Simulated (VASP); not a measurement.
Calculation: PBEsol GGA, VASP's PBE PAW potentials (set 64) (plane waves; VASP).

VASP ran on this input.

### POSCAR
```
AgO
1
   -0.0000000000     2.4724634652     2.4724634652
    2.4724634652     0.0000000000     2.4724634652
    2.4724634652     2.4724634652     0.0000000000
Ag O
1 1
Direct
  0.0000000000   0.0000000000   0.0000000000
  0.2500000000   0.2500000000   0.2500000000
```

File KPOINTS:
```
Regular mesh
0
Gamma
  12 12 12
```

**INCAR**
```
SYSTEM  =  AgO
PREC  =  Accurate; ENCUT  =  520; LREAL  =  .FALSE.
LASPH  =  .TRUE.
EDIFF  =  1E-6; NELM  =  100; ALGO  =  Normal
LMAXMIX  =  4
ISMEAR  =  1; SIGMA  =  0.1
GGA  =  PS
IBRION  =  2; NSW  =  60; ISIF  =  3
EDIFFG  =  -0.01
LWAVE  =  .FALSE.; LCHARG  =  .FALSE.
```

POTCAR, in this order: Ag O (PBE.64 set). Program: vasp_std.

The resulting files:

File OUTCAR:
```
 ion  position               nearest neighbor table
   1  0.000  0.000  0.000-   2 2.14   2 2.14   2 2.14   2 2.14
   2  0.250  0.250  0.250-   1 2.14   1 2.14   1 2.14   1 2.14
  LATTYP: Found a face centered cubic cell.
 ALAT       =     4.9449269304
 Subroutine PRICEL returns:
 Original cell was already a primitive cell.
 Subroutine GETGRP returns: Found 24 space group operations
The static configuration has the point symmetry T_d .
The dynamic configuration has the point symmetry T_d .
 Subroutine INISYM returns: Found 24 space group operations
 Subroutine IBZKPT returns following result:
 Found     72 irreducible k-points:

 Following reciprocal coordinates:
            Coordinates               Weight
  0.000000  0.000000  0.000000      1.000000
  0.083333  0.000000  0.000000      8.000000
  0.166667  0.000000  0.000000      8.000000
  0.250000  0.000000  0.000000      8.000000
  0.333333  0.000000  0.000000      8.000000
  0.416667  0.000000  0.000000      8.000000
  0.500000  0.000000  0.000000      4.000000
  0.083333  0.083333  0.000000      6.000000
  0.166667  0.083333  0.000000     24.000000
...
```

### OSZICAR
```
       N       E                     dE             d eps       ncg     rms          rms(c)
DAV:   1     0.934182612948E+02    0.93418E+02   -0.88098E+03  1808   0.130E+03
DAV:   2    -0.629664417086E+01   -0.99715E+02   -0.92546E+02  1848   0.284E+02
DAV:   3    -0.100053520158E+02   -0.37087E+01   -0.36476E+01  1984   0.597E+01
DAV:   4    -0.100239815774E+02   -0.18630E-01   -0.18627E-01  1888   0.466E+00
DAV:   5    -0.100240984562E+02   -0.11688E-03   -0.11688E-03  1984   0.374E-01    0.130E+01
DAV:   6    -0.856585974340E+01    0.14582E+01   -0.12175E+01  1824   0.488E+01    0.117E+01
DAV:   7    -0.808889439573E+01    0.47697E+00   -0.17324E+00  1884   0.210E+01    0.618E+00
DAV:   8    -0.808866123792E+01    0.23316E-03   -0.36455E-01  1760   0.599E+00    0.885E-01
DAV:   9    -0.807831190947E+01    0.10349E-01   -0.18046E-02  1788   0.161E+00    0.318E-01
DAV:  10    -0.807749871845E+01    0.81319E-03   -0.46049E-03  1796   0.712E-01    0.109E-01
DAV:  11    -0.807750228059E+01   -0.35621E-05   -0.45940E-04  1816   0.305E-01    0.701E-02
DAV:  12    -0.807747625731E+01    0.26023E-04   -0.12226E-04  1828   0.189E-01    0.975E-03
DAV:  13    -0.807747634526E+01   -0.87946E-07   -0.70703E-06  1892   0.291E-02
   1 F= -.80774763E+01 E0= -.80771618E+01  d E =-.807748E+01
```

File OUTCAR:
```
------------------------ aborting loop because EDIFF is reached ----------------------------------------
  FORCE on cell =-STRESS in cart. coord.  units (eV):
  Direction    XX          YY          ZZ          XY          YZ          ZX
  --------------------------------------------------------------------------------------
  Total        0.0150021      0.0150021      0.0150021      0.0000000      0.0000000      0.0000000
  in kB        0.7951371      0.7951371      0.7951371      0.0000000      0.0000000      0.0000000
  external PRESSURE =       0.7951371 kB  Pullay stress =       0.0000000 kB
  volume of cell :       30.23
      direct lattice vectors                 reciprocal lattice vectors
     0.000000000  2.472463465  2.472463465    -0.202227457  0.202227457  0.202227457
     2.472463465  0.000000000  2.472463465     0.202227457 -0.202227457  0.202227457
     2.472463465  2.472463465  0.000000000     0.202227457  0.202227457 -0.202227457
 POSITION                                       TOTAL-FORCE (eV/Angst)
 -----------------------------------------------------------------------------------
      0.00000      0.00000      0.00000         0.000000      0.000000      0.000000
      1.23623      1.23623      1.23623        -0.000000     -0.000000     -0.000000
 -----------------------------------------------------------------------------------
    total drift:                                0.000000      0.000000      0.000000
  FREE ENERGIE OF THE ION-ELECTRON SYSTEM (eV)
  ---------------------------------------------------
  free  energy   TOTEN  =        -8.0774763453 eV

  energy  without entropy=       -8.0765326463  energy(sigma->0) =       -8.07716178

 reached required accuracy - stopping structural energy minimisation
```
(Selected blocks of OUTCAR.)

The structure comes from a measured AgO entry (F-43m) of the Crystallography Open Database, whose conditions weren't checked. This zinc-blende cell, with a single kind of Ag, is not the well-known form of AgO, a semiconductor with Ag(I) and Ag(III) on separate sites. It was relaxed first, which changed the volume by +8 %. The start is the result of an earlier pass. The electron count is odd and the run is not spin-polarised, which forces a metal.
